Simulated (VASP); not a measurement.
A run of VASP 6.6.1 is set up as follows.

Contents of INCAR:

```
PREC = Accurate
ENCUT = 520
EDIFF = 1E-7
ISMEAR = -1
SIGMA = 0.05
LREAL = False
LASPH = True
NELM = 100
ALGO = Normal
ISIF = 2
LWAVE = False
LCHARG = False
GGA = PE
NBANDS = 18
```

The input KPOINTS:

```
regular mesh
0
Gamma
  8 8 8
```

File POSCAR:

```
ZrBF
1.0
    2.3455777900     -2.2092715300      0.0000000000
    2.3455777900      2.2092715300      0.0000000000
   -0.2446808200      0.0000000000      3.1654655600
Zr B F
1 1 1
Direct
    0.4170000000      0.4170000000      0.5440000300
    0.0000000000      0.0000000000      0.0000000000
    0.5740000000      0.5740000000      0.3650000100
```

Potentials or basis: VASP PAW PBE potentials, release 64 (Zr_sv, B, F).

The run is started by

```console
$ cat potpaw_PBE.64/Zr_sv/POTCAR potpaw_PBE.64/B/POTCAR potpaw_PBE.64/F/POTCAR > POTCAR
$ mpirun -np 1 vasp_std > vasp.out
```

Q: Predict the pressure.

A: 490.5 GPa.

Q: Predict the largest force.

A: 301.104 eV/Å.

Q: Predict the band gap on the k mesh.

A: 0.15 eV, indirect (least direct gap 0.48 eV).

Forces on the atoms (eV/Å):
```
Zr  -243.615    0.000  176.962
B      1.053    0.000   -1.341
F    242.562    0.000 -175.621
```

Caveat: the pressure on the cell as given is tens of GPa; forces of over 1 eV/Å show positions far from the minimum, so gaps and moduli don't describe the material at rest. A k mesh can miss the band edges.

Timing: the PBE single point behind this (3 atoms in its input) took 30 s of wall time on one MPI rank of Intel Xeon Platinum 8488C (Sapphire Rapids). The host was shared with other jobs.
